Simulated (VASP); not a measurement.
A VASP 6.6.1 single-point calculation on ZrPbO3

INCAR

```
NELM = 120
LWAVE = .FALSE.
PREC = Accurate
ISMEAR = -1
EDIFF = 1E-7
GGA = PE
LASPH = .TRUE.
NBANDS = 30
ISIF = 2
LMAXMIX = 4
IBRION = -1
LDAUJ = 0 0 0
LCHARG = .FALSE.
SIGMA = 0.02
LREAL = .FALSE.
NSW = 0
LDAUTYPE = 2
LDAU = .TRUE.
LDAUU = 0 4.0 0
ENCUT = 520
LDAUL = -1 2 -1
```

KPOINTS

```
KPOINTS created by Atomic Simulation Environment
0
Gamma
6 6 6
0 0 0
```

POSCAR

```
Pb Zr O
 1.0000000000000000
     4.2427218677000003    0.0000000000000000    0.0000000000000000
     0.0000000000000000    4.2427218677000003    0.0000000000000000
     0.0000000000000000    0.0000000000000000    4.2427218677000003
 Pb  Zr  O
   1   1   3
Cartesian
  0.0000000000000000  0.0000000000000000  0.0000000000000000
  2.1213609338500001  2.1213609338500001  2.1213609338500001
  2.1213609338500001  2.1213609338500001  0.0000000000000000
  2.1213609338500001  0.0000000000000000  2.1213609338500001
  0.0000000000000000  2.1213609338500001  2.1213609338500001
```

The recommended PBE PAW datasets give the neutral cell 44 valence electrons.

Command

```
mpirun -np 1 vasp_std
```

Question: How does this run end, and what does it give?

Answer: It converged. Results: gap between bands v and c on the k mesh 2.18 eV; least direct gap on the k mesh 2.39 eV; pressure -2.0 GPa. Band v is the last that the valence electrons fill when counted band by band, and c is the next.

OSZICAR

```
N       E                     dE             d eps       ncg     rms          rms(c)
DAV:   1     0.521259402281E+03    0.52126E+03   -0.22330E+04  1200   0.162E+03
DAV:   2     0.139829122336E+02   -0.50728E+03   -0.47843E+03  1306   0.467E+02
DAV:   3    -0.430783825344E+02   -0.57061E+02   -0.55833E+02  1706   0.159E+02
DAV:   4    -0.462251813916E+02   -0.31468E+01   -0.31396E+01  1938   0.304E+01
DAV:   5    -0.463253494201E+02   -0.10017E+00   -0.10014E+00  1702   0.417E+00    0.259E+01
DAV:   6    -0.371499385106E+02    0.91754E+01   -0.45880E+01  1584   0.414E+01    0.966E+00
DAV:   7    -0.370213306610E+02    0.12861E+00   -0.35439E+00  1622   0.109E+01    0.674E+00
DAV:   8    -0.369772766953E+02    0.44054E-01   -0.71578E-01  1710   0.696E+00    0.218E+00
DAV:   9    -0.369631266157E+02    0.14150E-01   -0.11592E-01  1682   0.218E+00    0.591E-01
DAV:  10    -0.369653044700E+02   -0.21779E-02   -0.10016E-02  1510   0.914E-01    0.469E-01
DAV:  11    -0.369650226092E+02    0.28186E-03   -0.19650E-03  1434   0.394E-01    0.406E-02
DAV:  12    -0.369650591809E+02   -0.36572E-04   -0.13393E-04  1756   0.121E-01    0.303E-02
DAV:  13    -0.369650622724E+02   -0.30915E-05   -0.16493E-05  1610   0.394E-02    0.327E-03
DAV:  14    -0.369650619418E+02    0.33061E-06   -0.26245E-06  1852   0.114E-02    0.126E-03
DAV:  15    -0.369650618927E+02    0.49097E-07   -0.88175E-08   952   0.371E-03
   1 F= -.36965062E+02 E0= -.36965062E+02  d E =-.661115E-12
```

Standard output (part)

```
POSCAR found type information on POSCAR PbZrO
 POSCAR found :  3 types and       5 ions
 LDA part: xc-table for (Slater+PW92), standard interpolation
 POSCAR, INCAR and KPOINTS ok, starting setup
 WAVECAR not read
 entering main loop
```

On sound settings PBE gives a gap of 2.21 eV on its mesh and a pressure of -5.6 GPa for the intended cell.

The VASP run behind this (5 atoms in its input) took 47 s on one MPI rank of Intel Xeon Platinum 8488C. The host was shared with other jobs.
